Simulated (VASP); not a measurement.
# RuN2 (P1) in VASP: single point with PBE

Aim: the single point of RuN2 with PBE.

Program: VASP 6.6.1. These are calculated values, not measurements. Logs are shortened: lines on timing, memory, paths and dates and some standing lists are left out, and cuts for length are marked.

## 1. The cell of the first run

The typed cell holds 3 atoms: a = 3.749 Å, b = 3.734 Å, c = 3.826 Å, α = 58.03°, β = 60.59°, γ = 58.91°.

## 2. Single point, PBE

File INCAR:

```
SYSTEM = RuN2
ALGO = Normal
EDIFF = 1E-6
ENCUT = 600
GGA = PE
GGA_COMPAT = .False.
ISIF = 2
ISMEAR = -1
LASPH = .True.
LCHARG = .True.
LELF = .True.
LREAL = .False.
LVHAR = .True.
LWAVE = .False.
NBANDS = 19
NELM = 120
PREC = Accurate
SIGMA = 0.15
```

File KPOINTS:

```
k-points
0
Gamma
  3 3 3
  0 0 0
```

File POSCAR:

```
RuN2
1.0
   -2.6326350000      0.0207770000      2.6685950000
   -0.0807510000      2.6707330000      2.6086210000
   -2.6556380000      2.7537100000     -0.0022260000
Ru N
1 2
Direct
    0.9166650000      0.5413770000      0.3626910000
    1.3257560000      0.9605340000      0.7813890000
    1.4916670000      1.1250060000      0.9349910000
```

Potentials or basis: VASP PAW PBE potentials, release 64 (Ru_pv, N).

Run with:

```sh
$ cat potpaw_PBE.64/Ru_pv/POTCAR potpaw_PBE.64/N/POTCAR > POTCAR
$ mpirun -np 1 vasp_std > vasp.out
```

OUTCAR:

```text
SYSTEM = RuN2
   EDIFF = 1E-6
   ENCUT = 600
   GGA = PE
   ISIF = 2
   ISMEAR = -1
   LASPH = .True.
   LREAL = .False.
   NELM = 120
   PREC = Accurate

 ion  position               nearest neighbor table
   1  0.917  0.541  0.363-   2 2.22   3 2.27   2 2.28   3 2.30   3 2.35   2 2.35
   2  0.326  0.961  0.781-   3 1.50   1 2.22   1 2.28   1 2.35
   3  0.492  0.125  0.935-   2 1.50   1 2.27   1 2.30   1 2.35

  LATTYP: Found a triclinic cell.
 ALAT       =     6.3371950976
 B/A-ratio  =     0.5787883245
 C/A-ratio  =     0.5915360729
 COS(alpha) =     0.0135879888
 COS(beta)  =     0.3121833178
 COS(gamma) =     0.8533164343

  Lattice vectors:

 A1 = (  -2.4941360000,  -2.5877560000,  -5.2194680000)
 A2 = (  -2.5748870000,   0.0829770000,  -2.6108470000)
 A3 = (   2.6326350000,  -0.0207770000,  -2.6685950000)

Analysis of symmetry for initial positions (statically):
=====================================================================
 Subroutine PRICEL returns:
 Original cell was already a primitive cell.

 Routine SETGRP: Setting up the symmetry group for a
 triclinic supercell.

 Subroutine GETGRP returns: Found  1 space group operations
 (whereof  1 operations were pure point group operations)
 out of a pool of  2 trial point group operations.

The static configuration has the point symmetry C_1 .

Analysis of symmetry for dynamics (positions and initial velocities):
=====================================================================
 Subroutine PRICEL returns:
 Original cell was already a primitive cell.

 Routine SETGRP: Setting up the symmetry group for a
 triclinic supercell.

 Subroutine GETGRP returns: Found  1 space group operations
 (whereof  1 operations were pure point group operations)
 out of a pool of  2 trial point group operations.

The dynamic configuration has the point symmetry C_1 .

 Subroutine INISYM returns: Found  1 space group operations
 (whereof  1 operations are pure point group operations),
 and found     1 'primitive' translations

----------------------------------------------------------------------------------------

                                     Primitive cell

  volume of cell :      37.1166

  direct lattice vectors                    reciprocal lattice vectors
    -2.632635000  0.020777000  2.668595000    -0.193696070 -0.186648056  0.185096253
    -0.080751000  2.670733000  2.608621000     0.197986667  0.191092157  0.193830952
    -2.655638000  2.753710000 -0.002226000    -0.190559319  0.179220708 -0.189386850

  length of vectors
     3.748679501  3.734198576  3.825615886     0.326521495  0.336578922  0.322955562

  position of ions in fractional coordinates (direct lattice)
     0.916665000  0.541377000  0.362691000
     0.325756000  0.960534000  0.781389000
     0.491667000  0.125006000  0.934991000

  ion indices of the primitive-cell ions
   primitive index   ion index
                 1           1
                 2           2
                 3           3

----------------------------------------------------------------------------------------

 KPOINTS: k-points

Automatic generation of k-mesh.
 Grid dimensions read from file:
 generate k-points for:    3    3    3

 Generating k-lattice:

  Cartesian coordinates                     Fractional coordinates (reciprocal lattice)
    -0.064565357 -0.062216019  0.061698751     0.333333333 -0.000000000  0.000000000
     0.065995556  0.063697386  0.064610317     0.000000000  0.333333333 -0.000000000
    -0.063519773  0.059740236 -0.063128950     0.000000000  0.000000000  0.333333333

  Length of vectors
     0.108840498  0.112192974  0.107651854

  Shift w.r.t. Gamma in fractional coordinates (k-lattice)
     0.000000000  0.000000000  0.000000000

 Subroutine IBZKPT returns following result:
 ===========================================

 Found     14 irreducible k-points:

 Following reciprocal coordinates:
            Coordinates               Weight
  0.000000  0.000000  0.000000      1.000000
  0.333333  0.000000 -0.000000      2.000000
  0.000000  0.333333  0.000000      2.000000
  0.333333  0.333333  0.000000      2.000000
 -0.333333  0.333333  0.000000      2.000000
  0.000000  0.000000  0.333333      2.000000
  0.333333  0.000000  0.333333      2.000000
 -0.333333  0.000000  0.333333      2.000000
  0.000000  0.333333  0.333333      2.000000
  0.333333  0.333333  0.333333      2.000000
 -0.333333  0.333333  0.333333      2.000000
  0.000000 -0.333333  0.333333      2.000000
  0.333333 -0.333333  0.333333      2.000000
 -0.333333 -0.333333  0.333333      2.000000
   k-points           NKPTS =     14   k-points in BZ     NKDIM =     14   number of bands    NBANDS=     19
   number of dos      NEDOS =    301   number of ions     NIONS =      3
   total plane-waves  NPLWV =  28800
   dimension x,y,z NGX =    30 NGY =   30 NGZ =   32
   dimension x,y,z NGXF=    60 NGYF=   60 NGZF=   64
   ions per type =               1   2
   NGX,Y,Z   is equivalent  to a cutoff of  13.30, 13.36, 13.91 a.u.
   NGXF,Y,Z  is equivalent  to a cutoff of  26.61, 26.71, 27.81 a.u.
 SYSTEM =  RuN2
   PREC   = accura    normal or accurate (medium, high low for compatibility)
   ISTART =      0    job   : 0-new  1-cont  2-samecut
   ICHARG =      2    charge: 1-file 2-atom 10-const
   ISPIN  =      1    spin polarized calculation?
   LNONCOLLINEAR =      F non collinear calculations
   LSORBIT =      F    spin-orbit coupling
   LASPH  =      T    aspherical Exc in radial PAW
   ENCUT  =  600.0 eV  44.10 Ry    6.64 a.u.   7.49  7.46  7.64*2*pi/ulx,y,z
   NELM   =    120;   NELMIN=  2; NELMDL= -5     # of ELM steps
   EDIFF  = 0.1E-05   stopping-criterion for ELM
   LREAL  =      F    real-space projection
   EDIFFG = 0.1E-04   stopping-criterion for IOM
   NSW    =      0    number of steps for IOM
   IBRION =     -1    ionic relax: 0-MD 1-quasi-New 2-CG
   NFREE  =      0    steps in history (QN), initial steepest desc. (CG)
   ISIF   =      2    stress and relaxation
   ISYM   =      2    0-nonsym 1-usesym 2-fastsym
   POTIM  = 0.5000    time-step for ionic-motion
   TEBEG  =    0.0;   TEEND  =   0.0 temperature during run
   PSTRESS=    0.0 pullay stress
   NELECT =      24.0000    total number of electrons
   NUPDOWN=      -1.0000    fix difference up-down
   EMIN   =  10.00;   EMAX   =-10.00  energy-range for DOS
   EFERMI =   0.00;   METHOD = LEGACY
   ISMEAR =    -1;   SIGMA  =   0.15  broadening in eV -4-tet -1-fermi 0-gaus
   EFERMI_NEDOS =   21; number of points for ismear=-14 and -15
   IALGO  =     38    algorithm
   IMIX   =      4    mixing-type and parameters
     AMIX     =   0.40;   BMIX     =  1.00
     AMIX_MAG =   1.60;   BMIX_MAG =  1.00
  volume/ion in A,a.u.               =      12.37        83.49
  Fermi-wavevector in a.u.,A,eV,Ry     =   1.415650  2.675191 27.266975  2.004066
  Thomas-Fermi vector in A             =   2.537067
   LORBIT       =      0    0 simple, 1 ext, 2 COOP (PROOUT), +10 PAW based schemes
   GGA     = PE    functional components
   LHFCALC =     F    Hartree Fock is set to
   AEXX    =    0.0000 exact exchange contribution
   IVDW    =     0    specifies the selected vdW correction
   LEPSILON=     F    determine dielectric tensor
   LRPA    =     F    only Hartree local field effects (RPA)
 non-spin polarized calculation
  energy-cutoff  :      600.00
  volume of cell :       37.12
 maximum number of plane-waves:      1249
 NGX is ok and might be reduce to    30
   NGX = 15   NGY = 15   NGZ = 15

 number of electron      23.9999999 magnetization

 Free energy of the ion-electron system (eV)
  ---------------------------------------------------
  ext. energy  EPLUGINS =         0.00000000
  ---------------------------------------------------
  free energy    TOTEN  =       -21.82021901 eV

  energy without entropy =      -21.36866558  energy(sigma->0) =      -21.59444229

 E-fermi :   5.4160     XC(G=0): -11.4023

 val. band max:        5.4082148547   @ k =   0.3333  -0.3333   0.3333
 cond. band min:       5.4255326201   @ k =   0.3333   0.0000  -0.0000
 fundamental gap:      0.0173177654
 Fermi energy:         5.4159727029

 k-point     1 :       0.0000    0.0000    0.0000
  band No.  band energies     occupation
      1     -36.9667      2.00000
      2     -36.9370      2.00000
      3     -36.6051      2.00000
      4     -12.4226      2.00000
      5      -3.8483      2.00000
      6      -0.9883      2.00000
[... 11 lines left out ...]
     18      17.0126      0.00000
     19      19.9714      0.00000

 k-point     2 :       0.3333    0.0000   -0.0000
  band No.  band energies     occupation
      1     -36.9778      2.00000
      2     -36.9524      2.00000
      3     -36.6086      2.00000
      4     -11.9791      2.00000
      5      -5.1740      2.00000
      6      -0.4351      2.00000
[... 11 lines left out ...]
     18      15.3201      0.00000
     19      17.0131      0.00000

 k-point     3 :       0.0000    0.3333    0.0000
  band No.  band energies     occupation
      1     -36.9790      2.00000
      2     -36.9560      2.00000
      3     -36.6097      2.00000
      4     -11.9470      2.00000
      5      -5.1833      2.00000
      6      -0.5425      2.00000
[... 11 lines left out ...]
     18      15.1678      0.00000
     19      17.0130      0.00000

 k-point     4 :       0.3333    0.3333    0.0000
  band No.  band energies     occupation
      1     -36.9866      2.00000
      2     -36.9453      2.00000
      3     -36.6156      2.00000
      4     -11.8960      2.00000
      5      -5.4710      2.00000
      6      -0.1745      2.00000
[... 187 lines left out ...]
     18      14.8108      0.00000
     19      17.0129      0.00000

 k-point    13 :       0.3333   -0.3333    0.3333
  band No.  band energies     occupation
      1     -36.9802      2.00000
      2     -36.9579      2.00000
      3     -36.6197      2.00000
      4     -11.6827      2.00000
      5      -6.0608      2.00000
      6      -0.5463      2.00000
[... 11 lines left out ...]
     18      14.2176      0.00000
     19      17.0129      0.00000

 k-point    14 :      -0.3333   -0.3333    0.3333
  band No.  band energies     occupation
      1     -36.9889      2.00000
      2     -36.9446      2.00000
      3     -36.6200      2.00000
      4     -11.6870      2.00000
      5      -6.0964      2.00000
      6      -0.5606      2.00000
[... 11 lines left out ...]
     18      14.2124      0.00000
     19      17.0127      0.00000

------------------------ aborting loop because EDIFF is reached ----------------------------------------

  FORCE on cell =-STRESS in cart. coord.  units (eV):
  Direction    XX          YY          ZZ          XY          YZ          ZX
  --------------------------------------------------------------------------------------
  -------------------------------------------------------------------------------------
  Total       -7.5631017     -7.7438434     -7.5893374     -0.6489334      0.5972356     -0.7732544
  in kB     -326.4696868   -334.2716055   -327.6021826    -28.0119329     25.7803404    -33.3783866
  external PRESSURE =    -329.4478249 kB  Pullay stress =       0.0000000 kB

 VOLUME and BASIS-vectors are now :
 -----------------------------------------------------------------------------
  energy-cutoff  :      600.00
  volume of cell :       37.12
      direct lattice vectors                 reciprocal lattice vectors
    -2.632635000  0.020777000  2.668595000    -0.193696070 -0.186648056  0.185096253
    -0.080751000  2.670733000  2.608621000     0.197986667  0.191092157  0.193830952
    -2.655638000  2.753710000 -0.002226000    -0.190559319  0.179220708 -0.189386850

 POSITION                                       TOTAL-FORCE (eV/Angst)
 -----------------------------------------------------------------------------------
     -3.42014      2.46366      3.85765        -0.161945     -0.092414      0.036700
     -3.01025      4.72382      3.37324        -1.766425      2.111247      1.941871
     -3.78747      2.91877      1.63607         1.928370     -2.018833     -1.978572
 -----------------------------------------------------------------------------------
    total drift:                                0.000092      0.000014     -0.000165

  FREE ENERGIE OF THE ION-ELECTRON SYSTEM (eV)
  ---------------------------------------------------
  free  energy   TOTEN  =       -21.8202190076 eV

  energy  without entropy=      -21.3686655809  energy(sigma->0) =      -21.59444229
```

Wall time 30 s (1 thread of Intel Xeon 8259CL, shared host); peak memory 0.17 GiB.

Results:

| Item | Value |
| --- | --- |
| Free energy | -21.8202 eV |
| Pressure | -32.9 GPa |
| Largest force | 3.422 eV/Å |
| Band gap on the k mesh | zero (band 12 reaches 5.53 eV, above the bottom of band 13 at 4.67 eV) |

Forces on the atoms (eV/Å):
```
Ru  -0.162 -0.092  0.037
N   -1.766  2.111  1.942
N    1.928 -2.019 -1.979
```

Stress tensor (GPa, compression positive):
```
-32.65  -2.80  -3.34
 -2.80 -33.43   2.58
 -3.34   2.58 -32.76
```

Caveat: the k points lie up to 0.70 Å⁻¹ apart; forces of over 1 eV/Å act on the atoms, so gaps and moduli don't describe the material at rest.
